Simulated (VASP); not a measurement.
Input:

```
SnTe
1.0
    0.00000     3.14254     3.14254
    3.14254     0.00000     3.14254
    3.14254     3.14254     0.00000
Sn Te
1 1
Direct
  0.00000   0.00000   0.00000
  0.50000   0.50000   0.50000
```

These are PBEsol GGA, VASP's PBE PAW potentials (set 64) (plane waves; VASP 6.6.1) values and carry that method's errors. Numerical set-up: 480 eV cut-off, 8×8×8 Γ-centred mesh, Gaussian smearing of 0.050 eV, potentials Sn_d Te.

Stress in GPa, positive for a compressed cell; the cube axes lie along x, y and z, and the ions stay on their sites.

| strain | σxx | σyy | σzz |
|---|---|---|---|
| none | 0.10 | 0.10 | 0.10 |
| εxx = +1.5 %, εyy = +1.5 %, εzz = +1.5 % | -1.82 | -1.82 | -1.82 |
| εxx = -1.5 %, εzz = -1.5 % | 2.41 | 0.27 | 2.41 |

Question: Fit C11 and C12 to these rows, and predict the stress for εyy = -3.0 %, εzz = -3.0 %.

Answer: Least squares on Δσ_i = −C11 ε_i − C12 (ε_j + ε_k) over all components shown gives C11 = 141 GPa and C12 = -2 GPa, and so σxx, σyy, σzz = 0.00, 4.28, 4.28 GPa. The run gave 0.45, 5.16, 5.16 GPa; the difference holds the non-linear terms and numerical noise. The negative C12 is no property of the crystal: it comes from fitting one linear law to an expanded and a compressed cell. In the last row σyy rises from 0.10 to 0.27 GPa as x and z shrink, which means a small positive C12.

Left out are shears, moved atoms, failed runs and, from the fit, strains over 2.5 %.

The compound is SnTe in the rock salt structure, which distorts at low temperature.
